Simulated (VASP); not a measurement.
## VASP 6.6.1 run: CsI

INCAR

```
ISMEAR = 0
GGA = PS
NBANDS = 15
ENCUT = 520
LREAL = .FALSE.
SIGMA = 0.01
NSW = 0
ISYM = 3
PREC = Accurate
IBRION = -1
LCHARG = .FALSE.
LASPH = .TRUE.
LWAVE = .FALSE.
EDIFF = 1E-7
NELM = 120
ISIF = 2
```

KPOINTS

```
KPOINTS created by Atomic Simulation Environment
0
Gamma
6 6 6
0 0 0
```

POSCAR

```
Cs I
 1.0000000000000000
     0.0000000000000000    3.8932108409122783    3.8932108409122783
     3.8932108409122783   -0.0000000000000000    3.8932108409122783
     3.8932108409122783    3.8932108409122783   -0.0000000000000000
 Cs  I
   1   1
Cartesian
  0.0000000000000000 -0.0000000000000000 -0.0000000000000000
  3.8932108409122783  3.8932108409122783  3.8932108409122783
```

The recommended PBE PAW datasets give the neutral cell 16 valence electrons.

Command

```
mpirun -np 1 vasp_std
```

OSZICAR

```
N       E                     dE             d eps       ncg     rms          rms(c)
DAV:   1     0.877137422960E+02    0.87714E+02   -0.59107E+03   480   0.863E+02
DAV:   2     0.230504434417E+01   -0.85409E+02   -0.76514E+02   712   0.135E+02
DAV:   3    -0.576743858180E+01   -0.80725E+01   -0.80433E+01   620   0.472E+01
DAV:   4    -0.589354857112E+01   -0.12611E+00   -0.12610E+00   611   0.717E+00
DAV:   5    -0.589482648843E+01   -0.12779E-02   -0.12779E-02   657   0.697E-01
```

Standard output (part)

```
POSCAR found type information on POSCAR CsI
 POSCAR found :  2 types and       2 ions
 LDA part: xc-table for (Slater+PW92), standard interpolation
 POSCAR, INCAR and KPOINTS ok, starting setup
 WAVECAR not read
 entering main loop
|                     _     ____    _    _    _____     _                     |
|                    | |   | |_) | | |  | | | |  __    | |                    |
|                    |_|   |  _ <  | |  | | | | |_ |   |_|                    |
|                     _    | |_) | | |__| | | |__| |    _                     |
|     internal error in CHECK_FULL_KPOINTS: KPOINTS_FULL not properly         |
|     initialised                                                             |
|     If you are not a developer, you should not encounter this problem.      |
|     Please submit a bug report.                                             |
```

VASP stopped with an error.

The run took about 12 s on one core of a shared host (Intel Xeon Platinum 8488C) and held 0.2 GiB at most.
